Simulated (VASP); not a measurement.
All values below come from PBE GGA, VASP's PBE PAW potentials (set 64) (plane waves; VASP).

Input for VASP

### INCAR
```
SYSTEM = GaSe
PREC = Accurate
ENCUT = 400
EDIFF = 1E-6
NELM = 100
ALGO = Normal
LREAL = .FALSE.
LASPH = .TRUE.
ISMEAR = 0
SIGMA = 0.05
GGA = PE
LMAXMIX = 4
LWAVE = .FALSE.
LCHARG = .FALSE.
IBRION = 2
ISIF = 3
NSW = 60
EDIFFG = -0.02
```

**KPOINTS**
```
Automatic mesh
0
Gamma
6 6 2
0 0 0
```

File POSCAR:
```
GaSe
1
    3.8149265358     0.0000000000     0.0000000000
   -1.9074632679     3.3038228207    -0.0000000000
    0.0000000000    -0.0000000000    17.4497820886
Ga Se
4 4
Direct
  0.3333330000   0.6666670000   0.1793449748
  0.6666670000   0.3333330000   0.8206550252
  0.6666670000   0.3333330000   0.6793449748
  0.3333330000   0.6666670000   0.3206550252
  0.3333330000   0.6666670000   0.6120744050
  0.6666670000   0.3333330000   0.3879255950
  0.6666670000   0.3333330000   0.1120744050
  0.3333330000   0.6666670000   0.8879255950
```

POTCAR, in this order: Ga_d Se (PBE.64 set). Program: vasp_std.

Without a dispersion term in the relaxation, distances and binding between the weakly bound layers, chains or molecules are unreliable, and so is what depends on them.

Estimate the energy per atom (σ→0), band gap (on the k-mesh).

```json
{
  "energy per atom (σ→0)": "-3.792 eV/atom",
  "band gap (on the k-mesh)": "1.16 eV"
}
```

File OSZICAR:
```
...
DAV:   9    -0.303357563878E+02   -0.22309E-02   -0.13359E-02  1529   0.991E-01    0.162E-01
DAV:  10    -0.303358440594E+02   -0.87672E-04   -0.20742E-03  1647   0.299E-01    0.801E-02
DAV:  11    -0.303361026035E+02   -0.25854E-03   -0.61764E-04  1466   0.103E-01    0.210E-02
DAV:  12    -0.303361294084E+02   -0.26805E-04   -0.80224E-05  1508   0.681E-02    0.241E-02
DAV:  13    -0.303361422278E+02   -0.12819E-04   -0.33919E-05  1433   0.284E-02    0.564E-03
DAV:  14    -0.303361411628E+02    0.10650E-05   -0.66922E-06  1348   0.197E-02    0.341E-03
DAV:  15    -0.303361414603E+02   -0.29743E-06   -0.92363E-07   930   0.638E-03
   1 F= -.30336141E+02 E0= -.30336141E+02  d E =-.303361E+02
```

The structure comes from a computed database's GaSe entry (P6_3/mmc). It was relaxed first, which changed the volume by +8 %. The start is the result of an earlier pass.
